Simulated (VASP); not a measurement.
These are r2SCAN+rVV10, VASP's PBE PAW potentials (set 64) (plane waves; VASP) values and carry that method's errors.

VASP input:

**INCAR**
```
ALGO = Normal
BPARAM = 11.95
CPARAM = 0.0093
EDIFF = 1E-6
EDIFFG = -0.01
ENCUT = 520
IBRION = 2
ISIF = 3
ISMEAR = 0
LASPH = T
LCHARG = F
LMAXMIX = 4
LMIXTAU = T
LREAL = F
LUSE_VDW = T
LWAVE = F
METAGGA = R2SCAN
NELM = 100
NSW = 60
PREC = Accurate
SIGMA = 0.05
SYSTEM = Sb
```

File POSCAR:
```
Sb
1
    3.9835675951    -2.1706318478    -0.0008213716
    3.9835675951     2.1706318478    -0.0008213716
    2.8015331458    -0.0000000000     3.5681738240
Sb
2
Direct
  0.2332854147   0.2332854147   0.2332854147
  0.7667145853   0.7667145853   0.7667145853
```

File KPOINTS:
```
Automatic mesh
0
Gamma
7 7 7
0 0 0
```

POTCAR, in this order: Sb (PBE.64 set). Program: vasp_std.

Output of the run:

OSZICAR:
```
       N       E                     dE             d eps       ncg     rms          rms(c)
DAV:   1    -0.348916556514E+01   -0.34892E+01   -0.37829E+03   792   0.905E+02
DAV:   2    -0.506551606513E+02   -0.47166E+02   -0.45955E+02  1119   0.128E+02
DAV:   3    -0.523373437699E+02   -0.16822E+01   -0.16547E+01   995   0.300E+01
DAV:   4    -0.523530665631E+02   -0.15723E-01   -0.15718E-01   946   0.313E+00
DAV:   5    -0.523531855281E+02   -0.11896E-03   -0.11896E-03   937   0.304E-01    0.256E+00
DAV:   6    -0.510678690844E+02    0.12853E+01   -0.22998E-01   799   0.399E+00    0.187E+00
DAV:   7    -0.511228661002E+02   -0.54997E-01   -0.54067E-02   799   0.315E+00    0.780E-01
DAV:   8    -0.510828863161E+02    0.39980E-01   -0.68422E-02   796   0.287E+00    0.208E-01
DAV:   9    -0.511000114183E+02   -0.17125E-01   -0.56704E-03   806   0.757E-01    0.101E-01
DAV:  10    -0.510998851830E+02    0.12624E-03   -0.13898E-04   896   0.108E-01    0.706E-02
DAV:  11    -0.511030051426E+02   -0.31200E-02   -0.45716E-03   821   0.688E-01    0.132E-02
DAV:  12    -0.511034298435E+02   -0.42470E-03   -0.19453E-04   811   0.140E-01    0.167E-02
DAV:  13    -0.511034398876E+02   -0.10044E-04   -0.31044E-06   909   0.172E-02    0.140E-02
DAV:  14    -0.511034859789E+02   -0.46091E-04   -0.79849E-05   822   0.849E-02    0.184E-03
DAV:  15    -0.511034905987E+02   -0.46197E-05   -0.39541E-06   819   0.194E-02    0.677E-04
DAV:  16    -0.511034907497E+02   -0.15099E-06   -0.18667E-07   400   0.435E-03
   1 F= -.51103491E+02 E0= -.51103491E+02  d E =-.511035E+02
       N       E                     dE             d eps       ncg     rms          rms(c)
DAV:   1    -0.511035481720E+02   -0.57573E-04   -0.13743E-03   861   0.251E-01    0.222E-02
DAV:   2    -0.511035443929E+02    0.37791E-05   -0.60092E-05   826   0.598E-02    0.137E-02
DAV:   3    -0.511035428173E+02    0.15757E-05   -0.19527E-05   883   0.305E-02    0.215E-03
DAV:   4    -0.511035434644E+02   -0.64709E-06   -0.14490E-06   535   0.116E-02
   2 F= -.51103543E+02 E0= -.51103543E+02  d E =-.527147E-04
       N       E                     dE             d eps       ncg     rms          rms(c)
DAV:   1    -0.511035435464E+02   -0.72917E-06   -0.94053E-07   436   0.113E-02    0.617E-04
DAV:   2    -0.511035439127E+02   -0.36630E-06   -0.53483E-07   396   0.852E-03
   3 F= -.51103544E+02 E0= -.51103544E+02  d E =-.531631E-04
       N       E                     dE             d eps       ncg     rms          rms(c)
DAV:   1    -0.511035652142E+02   -0.21668E-04   -0.75804E-04   822   0.171E-01    0.148E-02
DAV:   2    -0.511035625552E+02    0.26589E-05   -0.23504E-05   851   0.391E-02    0.907E-03
DAV:   3    -0.511035600723E+02    0.24829E-05   -0.77924E-06   831   0.217E-02    0.173E-03
DAV:   4    -0.511035604238E+02   -0.35151E-06   -0.11029E-06   443   0.909E-03
   4 F= -.51103560E+02 E0= -.51103560E+02  d E =-.165111E-04
```

OUTCAR:
```
------------------------ aborting loop because EDIFF is reached ----------------------------------------
  FORCE on cell =-STRESS in cart. coord.  units (eV):
  Direction    XX          YY          ZZ          XY          YZ          ZX
  --------------------------------------------------------------------------------------
  Total        0.0036687      0.0022786      0.0024311      0.0000000     -0.0000000      0.0004604
  in kB        0.0952740      0.0591740      0.0631338      0.0000000     -0.0000000      0.0119561
  external PRESSURE =       0.0725272 kB  Pullay stress =       0.0000000 kB
  volume of cell :       61.69
      direct lattice vectors                 reciprocal lattice vectors
     3.979020461 -2.171667389 -0.002957168     0.125585911 -0.230237836 -0.098435186
     3.979020461  2.171667389 -0.002957168     0.125585911  0.230237836 -0.098435186
     2.796422101 -0.000000000  3.567740685     0.000208187  0.000000000  0.280126251
 POSITION                                       TOTAL-FORCE (eV/Angst)
 -----------------------------------------------------------------------------------
      2.50723     -0.00000      0.83038         0.000246     -0.000000      0.000082
      8.24724     -0.00000      2.73145        -0.000246      0.000000     -0.000082
 -----------------------------------------------------------------------------------
    total drift:                               -0.000000     -0.000000      0.000000
  FREE ENERGIE OF THE ION-ELECTRON SYSTEM (eV)
  ---------------------------------------------------
  free  energy   TOTEN  =       -51.1035604238 eV

  energy  without entropy=      -51.1035604211  energy(sigma->0) =      -51.10356042

 reached required accuracy - stopping structural energy minimisation
```
(Selected blocks of OUTCAR.)

CONTCAR:
```
Sb
   1.00000000000000
     3.9790204614475764   -2.1716673887295603   -0.0029571679185943
     3.9790204614475764    2.1716673887295603   -0.0029571679185943
     2.7964221006260201   -0.0000000000000000    3.5677406849499858
  Sb
     2
Direct
     0.2331335644540219    0.2331335644540219    0.2331335644540238
     0.7668664355459781    0.7668664355459781    0.7668664355459761
```

### OUTCAR
```
 val. band max:        6.7689314968   @ k =   0.4286   0.2857   0.2857

 cond. band min:       7.1268008295   @ k =   0.4286  -0.0000  -0.0000


 Fermi energy:         6.9478939586

 k-point     1 :       0.0000    0.0000    0.0000
  band No.  band energies     occupation
      1      -6.2111      2.00000
      2       2.0853      2.00000
      3       4.7861      2.00000
      4       4.9822      2.00000
      5       4.9822      2.00000
      6       9.0715      0.00000
      7       9.7257      0.00000
      8       9.7257      0.00000
      9      12.3720      0.00000

 k-point     2 :       0.1429    0.0000    0.0000
  band No.  band energies     occupation
      1      -5.9788      2.00000
      2       1.0865      2.00000
      3       4.8169      2.00000
      4       4.9340      2.00000
      5       5.4186      2.00000
      6       8.9029      0.00000
      7       9.2155      0.00000
      8       9.2165      0.00000
      9      11.8185      0.00000

 k-point     3 :       0.2857   -0.0000    0.0000
  band No.  band energies     occupation
      1      -5.2913      2.00000
      2      -0.7328      2.00000
      3       4.8585      2.00000
      4       4.8622      2.00000
      5       5.9824      2.00000
      6       8.0352      0.00000
      7       8.2089      0.00000
      8       8.2475      0.00000
      9      12.5140      0.00000

 k-point     4 :       0.4286   -0.0000   -0.0000
  band No.  band energies     occupation
      1      -4.2096      2.00000
      2      -2.4896      2.00000
      3       4.8436      2.00000
      4       4.9831      2.00000
      5       6.4405      2.00000
      6       7.1268      0.00000
      7       7.4422      0.00000
      8       7.5955      0.00000
      9      14.1925      0.00000

 k-point     5 :       0.1429    0.1429    0.0000
  band No.  band energies     occupation
      1      -5.9172      2.00000
      2       1.0206      2.00000
      3       4.2751      2.00000
...
```

Unless said otherwise, spin-orbit coupling is left out, though it shifts the bands of the heavy elements here.

The compound is Sb in the a7 structure. This run relaxes it. Symmetry was kept, so distortions that lower it aren't found. The start is the result of an earlier pass. The band edges in OUTCAR are taken only from the points of the 7×7×7 mesh, which can miss small electron and hole pockets. Antimony is a semimetal, so the gap between these edges shouldn't be read as a real band gap.
